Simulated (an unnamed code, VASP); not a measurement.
# NaCdCl3 in two plane-wave programs, part 3 of 3

Wanted: the spread between two codes on one cell, functional and k mesh. The cell is generated by rule, not measured, and may not be a known phase. The cell is taken from a series of runs on this material, whose earlier steps may have relaxed, scaled, displaced or heated it; both programs get it as it stands.

VASP 6.6.1 and the unnamed code.

So far: VASP: relaxation of cell and atoms, r2SCAN, pair 1; the unnamed code: relaxation of cell and atoms, r2SCAN, pair 1; Differences; VASP: relaxation of cell and atoms, r2SCAN, pair 2; the unnamed code: relaxation of cell and atoms, r2SCAN, pair 2; Comparison.

## (8) the unnamed code: relaxation of cell and atoms, r2SCAN, pair 3

Level of this step: the unnamed code beside VASP: Kohn-Sham DFT, plane waves, r2SCAN (unnamed code).

The relaxed volume is the usual yardstick between codes: in a stiff, nearly cubic crystal its relative difference is about their pressure difference at one cell divided by the bulk modulus.

The cell is taken from a series of runs on this material, whose earlier steps may have relaxed, scaled, displaced or heated it; both programs get it as it stands.

Contents of input.yaml:

```yaml
crystal:
  lattice:
    - [5.1301655737, 0.0, 0.0]
    - [0.0, 3.6425889939, 3.7830356565]
    - [0.0, -3.6425889939, 3.7830356565]
  atoms:
    - { symbol: Na, position: [0.0, 0.8756929708, 0.8756929708] }
    - { symbol: Cd, position: [0.5, 0.503714594, 0.503714594] }
    - { symbol: Cl, position: [0.5, 0.5609534033, 0.0154812576] }
    - { symbol: Cl, position: [0.5, 0.0154812576, 0.5609534033] }
    - { symbol: Cl, position: [0.0, 0.5171991158, 0.5171991158] }
kpoints:
  mp_grid: { grid: [4, 4, 4] }
hamiltonian:
  xc: r2scan
  pseudopotentials: { kind: paw, paw: { folder: soft_1 } }
scf:
  occupations: { method: fixed }
output:
  forces: true
  stress: true
  eigenvalues: true
relax:
  adjacent_minimum: "off"
  f_tol: 0.001
  max_steps: 60
  cell: { stress_tol: 0.01 }
```

Started as:

```
$ dft run input.yaml --threads 4 --pin off --max-ram 16384MiB --backend cpu --events-out ev --progress --plain --runs-dir out
```

Numbers of over 12 decimals in the logs are rounded to 6 here.

Log:

```text
[...]
Crystal: 5 atoms, lattice volume = 141.388 Å³
Basis set: ecut = 500 eV, 3591 PW (Γ), exchange–correlation on 160×160×160 points (64 copies of the dense FFT grid, shifted against one another)
Bands: 30, of which v1, the nominal top of the filled ones, is band 25 counted from 1 (24 counted from 0)
Symmetry: 4 space group operations
[...]
cell:  # Å, volume = 141.4271 Å³
    - [5.130027, 0.0, 0.0]
    - [0.0, 3.642890, 3.783875]
    - [0.0, -3.642890, 3.783875]
  atoms:
    - { symbol: Na, position: [0, 0.875548, 0.875548] }
    - { symbol: Cd, position: [0.5, 0.503814, 0.503814] }
    - { symbol: Cl, position: [0.5, 0.560871, 0.015574] }
    - { symbol: Cl, position: [0.5, 0.015574, 0.560871] }
    - { symbol: Cl, position: [0, 0.517236, 0.517236] }
[key lines of the parts left out:]
SCF converged after 5 iterations
Free energy (F): -13015.095678 eV
Fermi energy:    1.469368 eV
P = ⅓ Tr σ = -0.0012 GPa (-0.012 kbar)
```

Wall time 19 s (4 threads of Arm Neoverse V2, shared host); peak memory 0.67 GiB.

## (9) VASP: relaxation of cell and atoms, r2SCAN, pair 3

The same cell, functional and mesh now go to VASP, with its own data sets.

Contents of INCAR:

```
SYSTEM = NaCdCl3
PREC = Accurate
ENCUT = 550
EDIFF = 1E-07
NELM = 120
ISMEAR = 0
SIGMA = 0.01
LREAL = .FALSE.
ALGO = Normal
METAGGA = R2SCAN
LASPH = .TRUE.
NBANDS = 26
LORBIT = 11
LWAVE = .FALSE.
LCHARG = .FALSE.
ISIF = 3
IBRION = 2
NSW = 80
EDIFFG = -0.005
GGA_COMPAT = .FALSE.
NELMIN = 4
EFERMI = MIDGAP
LMIXTAU = .TRUE.
KPAR = 2
```

Contents of POSCAR:

```
NaCdCl3
1.0
    5.1301660000      0.0000000000      0.0000000000
    0.0000000000      3.6425890000      3.7830360000
    0.0000000000     -3.6425890000      3.7830360000
Na Cd Cl
1 1 3
Direct
    0.0000000000      0.8756928298      0.8756928298
    0.5000000000      0.5037146091      0.5037146091
    0.5000000000      0.5609534158      0.0154812256
    0.5000000000      0.0154812256      0.5609534158
    0.0000000000      0.5171990169      0.5171990169
```

Contents of KPOINTS:

```
Automatic mesh
0
Gamma
4 4 4
0 0 0
```

Potentials, in the order of the species: Na_pv, Cd and Cl (PBE family, release 64).

Started as:

```
$ mpirun -np 2 vasp_std
```

Log:

```text
[... set-up lines as in an earlier step ...]
 entering main loop
       N       E                     dE             d eps       ncg     rms          rms(c)
DAV:   1     0.324280344666E+03    0.32428E+03   -0.19797E+04  1092   0.153E+03
DAV:   2    -0.215682044872E+02   -0.34585E+03   -0.33458E+03  1284   0.365E+02
DAV:   3    -0.583534849575E+02   -0.36785E+02   -0.36497E+02  1250   0.122E+02
DAV:   4    -0.592573382763E+02   -0.90385E+00   -0.90209E+00  1400   0.208E+01
[...]
DAV:  20    -0.493604049259E+02   -0.17273E-05   -0.19294E-06  1184   0.133E-02    0.173E-03
DAV:  21    -0.493604050920E+02   -0.16608E-06   -0.32161E-07  1026   0.550E-03    0.105E-03
DAV:  22    -0.493604050766E+02    0.15389E-07   -0.27519E-07   986   0.551E-03
   1 F= -.49360405E+02 E0= -.49360405E+02  d E =-.493604E+02
[... from here on, the cycles between the ionic steps are left out ...]
   2 F= -.49360585E+02 E0= -.49360585E+02  d E =-.179616E-03
   3 F= -.49360611E+02 E0= -.49360611E+02  d E =-.205736E-03
   4 F= -.49360696E+02 E0= -.49360696E+02  d E =-.849299E-04
   5 F= -.49360728E+02 E0= -.49360728E+02  d E =-.117160E-03
   6 F= -.49360759E+02 E0= -.49360759E+02  d E =-.148137E-03
   7 F= -.49360783E+02 E0= -.49360783E+02  d E =-.244569E-04
   8 F= -.49360794E+02 E0= -.49360794E+02  d E =-.350157E-04
   9 F= -.49360795E+02 E0= -.49360795E+02  d E =-.146522E-05
 trial-energy change:   -0.000001  1 .order   -0.000005   -0.000013    0.000003
 step:   0.9153(harm=  1.5443)  dis= 0.00023  next Energy=   -49.360797 (dE=-0.279E-05)
 reached required accuracy - stopping structural energy minimisation
```

Parts of OUTCAR (step 9):

```text
  Total       -0.0058342     -0.0035345     -0.0121609      0.0000000      0.0000000      0.0000000
  in kB       -0.0658608     -0.0398998     -0.1372821      0.0000000      0.0000000      0.0000000
  external PRESSURE =      -0.0810142 kB  Pullay stress =       0.0000000 kB

 POSITION                                       TOTAL-FORCE (eV/Angst)
 -----------------------------------------------------------------------------------
      0.00000      0.00000      6.63089         0.000000      0.000000     -0.001067
      2.56660      0.00000      3.81906         0.000000      0.000000     -0.000206
      2.56660      1.99213      2.18938         0.000000      0.002989      0.000101
      2.56660     -1.99213      2.18938         0.000000     -0.002989      0.000101
      0.00000      0.00000      3.92416         0.000000      0.000000      0.001069
 -----------------------------------------------------------------------------------
    total drift:                                0.000000     -0.000000     -0.000878

  FREE ENERGIE OF THE ION-ELECTRON SYSTEM (eV)
  ---------------------------------------------------
  free  energy   TOTEN  =       -49.3607954306 eV

  energy  without entropy=      -49.3607954306  energy(sigma->0) =      -49.36079543

[... 1 part as in an earlier step ...]

[... 3 further parts left out ...]
[key lines of the parts left out:]
E-fermi :  -0.0530
```

## (10) Side by side

What differs besides the data sets and the points named for the pairs above, as far as they apply: the data sets hold 50 valence electrons in the unnamed code (on its PAW soft_1 files) and 40 in VASP. Total energies have different zeros and are not compared.

Compared:

| quantity | unnamed code | VASP | difference |
| --- | --- | --- | --- |
| volume (Å³) | 141.43 | 141.93 | -0.35 % |
| edge a after relaxation, in the typed setting (Å) | 5.130 | 5.133 | -0.06 % |
| edge b after relaxation, in the typed setting (Å) | 5.253 | 5.260 | -0.15 % |

## (11) Summary of results

| Property | Result |
| --- | --- |
| difference in volume (relaxation of cell and atoms, r2SCAN, pair 1) | -0.27 % |
| difference in volume (relaxation of cell and atoms, r2SCAN, pair 2) | -0.30 % |
| difference in volume (relaxation of cell and atoms, r2SCAN, pair 3) | -0.35 % |

What this shows: The difference in volume is -0.35 % (relaxation of cell and atoms, r2SCAN, pair 3), within the 1.2 % picked in this series as the mark of a large difference, as far as the stopping tolerances let one tell. The data sets hold unlike numbers of valence electrons (50 in the unnamed code and 40 in VASP), so part of the differences may come from the potentials. 3 further pairs of this series are not shown here. How closely two codes agree says nothing of how well the functional describes the real material.

[Lines on the potential files, build, host, timing and source positions are cut from VASP's logs without a mark.]

[Logs are printed without paths, hosts, clocks, repeated set-up lines and the standing remarks that a program may print on its own settings, such as how far it seeks lower states.]

[Hosts, paths, dates, database ids (printed as entryN), source tags and the programs' standing remarks are cut or masked in the printed files.]

[VASP runs that did not converge can be left out without a line of their own.]
